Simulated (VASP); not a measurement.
# LiF in VASP: single point with PBE

Aim: the single point of LiF with PBE.

Program: VASP 6.6.1. These are calculated values, not measurements. Logs are shortened: lines on timing, memory, paths and dates and some standing lists are left out, and cuts for length are marked.

## (1) The cell of the first run

The cell holds a slab with vacuum, 6 atoms: a = 2.794 Å, b = 2.794 Å, c = 31.860 Å, α = 90.00°, β = 90.00°, γ = 90.00°.

## (2) Single point, PBE

INCAR reads:

```
SYSTEM = LiF
PREC = Accurate
ENCUT = 520
EDIFF = 1E-6
ISMEAR = -1
SIGMA = 0.05
LREAL = .False.
LASPH = .True.
NELM = 60
ALGO = Normal
ISIF = 2
LWAVE = .False.
LCHARG = .True.
LDIPOL = .True.
IDIPOL = 3
DIPOL = 0.5 0.5 0.283
GGA = PE
LELF = .True.
LVHAR = .True.
LVACPOTAV = .True.
NBANDS = 24
```

KPOINTS reads:

```
regular mesh
0
Gamma
  10 10 1
  0 0 0
```

POSCAR reads:

```
LiF
1.0
    2.7937372516      0.0000000000      0.0000000000
    0.0000000000      2.7937372516      0.0000000000
    0.0000000000      0.0000000000     31.8599999993
Li F
3 3
Direct
    0.5000000000      0.5000000000      0.2189762754
    0.0000000000      0.0000000000      0.2829566855
    0.5000000000      0.5000000000      0.3469370956
    0.0000000000      0.0000000000      0.2169319298
    0.5000000000      0.5000000000      0.2829566855
    0.0000000000      0.0000000000      0.3489814412
```

Potentials or basis: VASP PAW PBE potentials, release 64 (Li_sv, F).

On the command line:

```sh
> cat potpaw_PBE.64/Li_sv/POTCAR potpaw_PBE.64/F/POTCAR > POTCAR
> mpirun -np 1 vasp_std > vasp.out
```

OUTCAR:

```text
SYSTEM = LiF
   PREC = Accurate
   ENCUT = 520
   EDIFF = 1E-6
   ISMEAR = -1
   LREAL = .False.
   LASPH = .True.
   NELM = 60
   ISIF = 2
   GGA = PE

 ion  position               nearest neighbor table
   1  0.500  0.500  0.219-   4 1.98   4 1.98   4 1.98   4 1.98   5 2.04
   2  0.000  0.000  0.283-   5 1.98   5 1.98   5 1.98   5 1.98   4 2.10   6 2.10
   3  0.500  0.500  0.347-   6 1.98   6 1.98   6 1.98   6 1.98   5 2.04
   4  0.000  0.000  0.217-   1 1.98   1 1.98   1 1.98   1 1.98   2 2.10
   5  0.500  0.500  0.283-   2 1.98   2 1.98   2 1.98   2 1.98   1 2.04   3 2.04
   6  0.000  0.000  0.349-   3 1.98   3 1.98   3 1.98   3 1.98   2 2.10

  LATTYP: Found a simple tetragonal cell.
 ALAT       =     2.7937372516
 C/A-ratio  =    11.4040788843

  Lattice vectors:

 A1 = (   2.7937372516,   0.0000000000,   0.0000000000)
 A2 = (   0.0000000000,   2.7937372516,   0.0000000000)
 A3 = (   0.0000000000,   0.0000000000,  31.8599999993)

Analysis of symmetry for initial positions (statically):
=====================================================================
 Subroutine PRICEL returns:
 Original cell was already a primitive cell.

 Routine SETGRP: Setting up the symmetry group for a
 simple tetragonal supercell.

 Subroutine GETGRP returns: Found 16 space group operations
 (whereof  8 operations were pure point group operations)
 out of a pool of 16 trial point group operations.

The static configuration has the point symmetry C_4v.
 The point group associated with its full space group is D_4h.

Analysis of symmetry for dynamics (positions and initial velocities):
=====================================================================
 Subroutine PRICEL returns:
 Original cell was already a primitive cell.

 Routine SETGRP: Setting up the symmetry group for a
 simple tetragonal supercell.

 Subroutine GETGRP returns: Found 16 space group operations
 (whereof  8 operations were pure point group operations)
 out of a pool of 16 trial point group operations.

The dynamic configuration has the point symmetry C_4v.
 The point group associated with its full space group is D_4h.

 Subroutine INISYM returns: Found 16 space group operations
 (whereof  8 operations are pure point group operations),
 and found     1 'primitive' translations

----------------------------------------------------------------------------------------

                                     Primitive cell

  volume of cell :     248.6663

  direct lattice vectors                    reciprocal lattice vectors
     2.793737252  0.000000000  0.000000000     0.357943468  0.000000000  0.000000000
     0.000000000  2.793737252  0.000000000     0.000000000  0.357943468  0.000000000
     0.000000000  0.000000000 31.859999999     0.000000000  0.000000000  0.031387320

  length of vectors
     2.793737252  2.793737252 31.859999999     0.357943468  0.357943468  0.031387320

  position of ions in fractional coordinates (direct lattice)
     0.500000000  0.500000000  0.218976275
     0.000000000  0.000000000  0.282956685
     0.500000000  0.500000000  0.346937096
     0.000000000  0.000000000  0.216931930
     0.500000000  0.500000000  0.282956685
     0.000000000  0.000000000  0.348981441

  ion indices of the primitive-cell ions
   primitive index   ion index
                 1           1
                 2           2
                 3           3
                 4           4
                 5           5
                 6           6

----------------------------------------------------------------------------------------

 KPOINTS: regular mesh

Automatic generation of k-mesh.
 Grid dimensions read from file:
 generate k-points for:   10   10    1

 Generating k-lattice:

  Cartesian coordinates                     Fractional coordinates (reciprocal lattice)
     0.035794347  0.000000000  0.000000000     0.100000000  0.000000000  0.000000000
     0.000000000  0.035794347  0.000000000     0.000000000  0.100000000  0.000000000
     0.000000000  0.000000000  0.031387320     0.000000000  0.000000000  1.000000000

  Length of vectors
     0.035794347  0.035794347  0.031387320

  Shift w.r.t. Gamma in fractional coordinates (k-lattice)
     0.000000000  0.000000000  0.000000000

 Subroutine IBZKPT returns following result:
 ===========================================

 Found     21 irreducible k-points:

 Following reciprocal coordinates:
            Coordinates               Weight
  0.000000  0.000000  0.000000      1.000000
  0.100000  0.000000  0.000000      4.000000
  0.200000  0.000000  0.000000      4.000000
  0.300000  0.000000  0.000000      4.000000
  0.400000  0.000000  0.000000      4.000000
  0.500000  0.000000  0.000000      2.000000
[... 13 lines left out ...]
  0.500000  0.400000  0.000000      4.000000
  0.500000  0.500000  0.000000      1.000000
   k-points           NKPTS =     21   k-points in BZ     NKDIM =     21   number of bands    NBANDS=     24
   number of dos      NEDOS =    301   number of ions     NIONS =      6
   total plane-waves  NPLWV = 138240
   dimension x,y,z NGX =    24 NGY =   24 NGZ =  240
   dimension x,y,z NGXF=    48 NGYF=   48 NGZF=  480
   ions per type =               3   3
   NGX,Y,Z   is equivalent  to a cutoff of  14.28, 14.28, 12.52 a.u.
   NGXF,Y,Z  is equivalent  to a cutoff of  28.56, 28.56, 25.05 a.u.
 SYSTEM =  LiF
   PREC   = accura    normal or accurate (medium, high low for compatibility)
   ISTART =      0    job   : 0-new  1-cont  2-samecut
   ICHARG =      2    charge: 1-file 2-atom 10-const
   ISPIN  =      1    spin polarized calculation?
   LNONCOLLINEAR =      F non collinear calculations
   LSORBIT =      F    spin-orbit coupling
   LASPH  =      T    aspherical Exc in radial PAW
   ENCUT  =  520.0 eV  38.22 Ry    6.18 a.u.   5.19  5.19 59.24*2*pi/ulx,y,z
   NELM   =     60;   NELMIN=  2; NELMDL= -5     # of ELM steps
   EDIFF  = 0.1E-05   stopping-criterion for ELM
   LREAL  =      F    real-space projection
   EDIFFG = 0.1E-04   stopping-criterion for IOM
   NSW    =      0    number of steps for IOM
   IBRION =     -1    ionic relax: 0-MD 1-quasi-New 2-CG
   NFREE  =      0    steps in history (QN), initial steepest desc. (CG)
   ISIF   =      2    stress and relaxation
   ISYM   =      2    0-nonsym 1-usesym 2-fastsym
   POTIM  = 0.5000    time-step for ionic-motion
   TEBEG  =    0.0;   TEEND  =   0.0 temperature during run
   PSTRESS=    0.0 pullay stress
   NELECT =      30.0000    total number of electrons
   NUPDOWN=      -1.0000    fix difference up-down
   EMIN   =  10.00;   EMAX   =-10.00  energy-range for DOS
   EFERMI =   0.00;   METHOD = LEGACY
   ISMEAR =    -1;   SIGMA  =   0.05  broadening in eV -4-tet -1-fermi 0-gaus
   EFERMI_NEDOS =   21; number of points for ismear=-14 and -15
   IALGO  =     38    algorithm
   IMIX   =      4    mixing-type and parameters
     AMIX     =   0.40;   BMIX     =  1.00
     AMIX_MAG =   1.60;   BMIX_MAG =  1.00
  volume/ion in A,a.u.               =      41.44       279.68
  Fermi-wavevector in a.u.,A,eV,Ry     =   0.808928  1.528651  8.903159  0.654364
  Thomas-Fermi vector in A             =   1.917824
   LORBIT       =      0    0 simple, 1 ext, 2 COOP (PROOUT), +10 PAW based schemes
   GGA     = PE    functional components
   LHFCALC =     F    Hartree Fock is set to
   AEXX    =    0.0000 exact exchange contribution
   IVDW    =     0    specifies the selected vdW correction
   LEPSILON=     F    determine dielectric tensor
   LRPA    =     F    only Hartree local field effects (RPA)
 non-spin polarized calculation
  energy-cutoff  :      520.00
  volume of cell :      248.67
 maximum number of plane-waves:      6776
 NGX is ok and might be reduce to    24
   NGX = 11   NGY = 11   NGZ =119

 dipolmoment           0.000000      0.000000     -0.000104 electrons x Angstroem

 number of electron      30.0000040 magnetization

 dipolmoment           0.000000      0.000000      0.000005 electrons x Angstroem

 Free energy of the ion-electron system (eV)
  ---------------------------------------------------
  ext. energy  EPLUGINS =         0.00000000
  ---------------------------------------------------
  free energy    TOTEN  =       -28.65528142 eV

  energy without entropy =      -28.65528142  energy(sigma->0) =      -28.65528142

 E-fermi :  -5.2135     XC(G=0):  -2.3436

 val. band max:       -6.3200213257   @ k =   0.5000   0.0000   0.0000
 cond. band min:       0.5516079969   @ k =   0.0000   0.0000   0.0000
 fundamental gap:      6.8716293226
 Fermi energy:        -5.2135191510

 k-point     1 :       0.0000    0.0000    0.0000
  band No.  band energies     occupation
      1     -47.4531      2.00000
      2     -47.4251      2.00000
      3     -47.4005      2.00000
      4     -26.3975      2.00000
      5     -25.7811      2.00000
      6     -25.6855      2.00000
[... 16 lines left out ...]
     23       3.6932      0.00000
     24       3.7192      0.00000

 k-point     2 :       0.1000    0.0000    0.0000
  band No.  band energies     occupation
      1     -47.4493      2.00000
      2     -47.4227      2.00000
      3     -47.3993      2.00000
      4     -26.3790      2.00000
      5     -25.7681      2.00000
      6     -25.6793      2.00000
[... 16 lines left out ...]
     23       3.8547      0.00000
     24       3.8756      0.00000

 k-point     3 :       0.2000    0.0000    0.0000
  band No.  band energies     occupation
      1     -47.4392      2.00000
      2     -47.4163      2.00000
      3     -47.3966      2.00000
      4     -26.3292      2.00000
      5     -25.7337      2.00000
      6     -25.6644      2.00000
[... 16 lines left out ...]
     23       4.1880      0.00000
     24       4.4082      0.00000

 k-point     4 :       0.3000    0.0000    0.0000
  band No.  band energies     occupation
      1     -47.4254      2.00000
      2     -47.4086      2.00000
      3     -47.3945      2.00000
      4     -26.2648      2.00000
      5     -25.6909      2.00000
      6     -25.6485      2.00000
[... 16 lines left out ...]
     23       4.7591      0.00000
     24       5.1979      0.00000

 k-point     5 :       0.4000    0.0000    0.0000
  band No.  band energies     occupation
      1     -47.4117      2.00000
      2     -47.4023      2.00000
      3     -47.3954      2.00000
      4     -26.2097      2.00000
      5     -25.6557      2.00000
      6     -25.6378      2.00000
[... 16 lines left out ...]
     23       5.5765      0.00000
     24       5.9347      0.00000

 k-point     6 :       0.5000    0.0000    0.0000
  band No.  band energies     occupation
      1     -47.4019      2.00000
      2     -47.4003      2.00000
      3     -47.3998      2.00000
      4     -26.1877      2.00000
      5     -25.6422      2.00000
      6     -25.6345      2.00000
[... 16 lines left out ...]
     23       6.1596      0.00000
     24       6.3511      0.00000
[... 298 lines left out ...]
 k-point    18 :       0.5000    0.3000    0.0000
  band No.  band energies     occupation
      1     -47.3888      2.00000
      2     -47.3875      2.00000
      3     -47.3871      2.00000
      4     -26.0090      2.00000
      5     -25.4620      2.00000
      6     -25.4538      2.00000
[... 16 lines left out ...]
     23       7.8877      0.00000
     24       8.0725      0.00000

 k-point    19 :       0.4000    0.4000    0.0000
  band No.  band energies     occupation
      1     -47.3877      2.00000
      2     -47.3841      2.00000
      3     -47.3826      2.00000
      4     -25.9651      2.00000
      5     -25.4166      2.00000
      6     -25.4073      2.00000
[... 16 lines left out ...]
     23       8.4237      0.00000
     24       8.6678      0.00000

 k-point    20 :       0.5000    0.4000    0.0000
  band No.  band energies     occupation
      1     -47.3837      2.00000
      2     -47.3826      2.00000
      3     -47.3822      2.00000
      4     -25.9381      2.00000
      5     -25.3904      2.00000
      6     -25.3820      2.00000
[... 16 lines left out ...]
     23       8.9952      0.00000
     24       9.2282      0.00000

 k-point    21 :       0.5000    0.5000    0.0000
  band No.  band energies     occupation
      1     -47.3819      2.00000
      2     -47.3808      2.00000
      3     -47.3803      2.00000
      4     -25.9107      2.00000
      5     -25.3627      2.00000
      6     -25.3544      2.00000
[... 16 lines left out ...]
     23       9.2834      0.00000
     24       9.4692      0.00000

------------------------ aborting loop because EDIFF is reached ----------------------------------------

  FORCE on cell =-STRESS in cart. coord.  units (eV):
  Direction    XX          YY          ZZ          XY          YZ          ZX
  --------------------------------------------------------------------------------------
  -------------------------------------------------------------------------------------
  Total       -0.1198847     -0.1198847     -0.1512668      0.0000000      0.0000000      0.0000000
  in kB       -0.7724270     -0.7724270     -0.9746244      0.0000000      0.0000000      0.0000000
  external PRESSURE =      -0.8398262 kB  Pullay stress =       0.0000000 kB

 VOLUME and BASIS-vectors are now :
 -----------------------------------------------------------------------------
  energy-cutoff  :      520.00
  volume of cell :      248.67
      direct lattice vectors                 reciprocal lattice vectors
     2.793737252  0.000000000  0.000000000     0.357943468  0.000000000  0.000000000
     0.000000000  2.793737252  0.000000000     0.000000000  0.357943468  0.000000000
     0.000000000  0.000000000 31.859999999     0.000000000  0.000000000  0.031387320

 POSITION                                       TOTAL-FORCE (eV/Angst)
 -----------------------------------------------------------------------------------
      1.39687      1.39687      6.97658        -0.000000     -0.000000     -0.006068
      0.00000      0.00000      9.01500        -0.000000      0.000000     -0.000000
      1.39687      1.39687     11.05342        -0.000000     -0.000000      0.006068
      0.00000      0.00000      6.91145        -0.000000      0.000000      0.006687
      1.39687      1.39687      9.01500         0.000000      0.000000     -0.000000
      0.00000      0.00000     11.11855        -0.000000     -0.000000     -0.006687
 -----------------------------------------------------------------------------------
    total drift:                                0.000000      0.000000      0.000402

  FREE ENERGIE OF THE ION-ELECTRON SYSTEM (eV)
  ---------------------------------------------------
  free  energy   TOTEN  =       -28.6552814229 eV

  energy  without entropy=      -28.6552814228  energy(sigma->0) =      -28.65528142

 vacuum level on the upper side and lower side of the slab         1.328         1.328
```

Run time: 4.6 min. Hardware: 1 thread of Intel Xeon 6975P-C (Granite Rapids), shared host; peak memory 0.41 GiB.

What came out:

* Free energy: -28.6553 eV
* Largest force: 0.007 eV/Å
* Band gap on the k mesh: 6.87 eV (least direct gap 7.03 eV)

Forces on the atoms (eV/Å):
```
Li   0.000  0.000 -0.006
Li   0.000  0.000  0.000
Li   0.000  0.000  0.006
F    0.000  0.000  0.007
F    0.000  0.000  0.000
F    0.000  0.000 -0.007
```

Caveat: the cutoff is under 1.25 times the usual one of these potentials, so pressure, stress and relaxed cells hold a basis-set (Pulay) error.
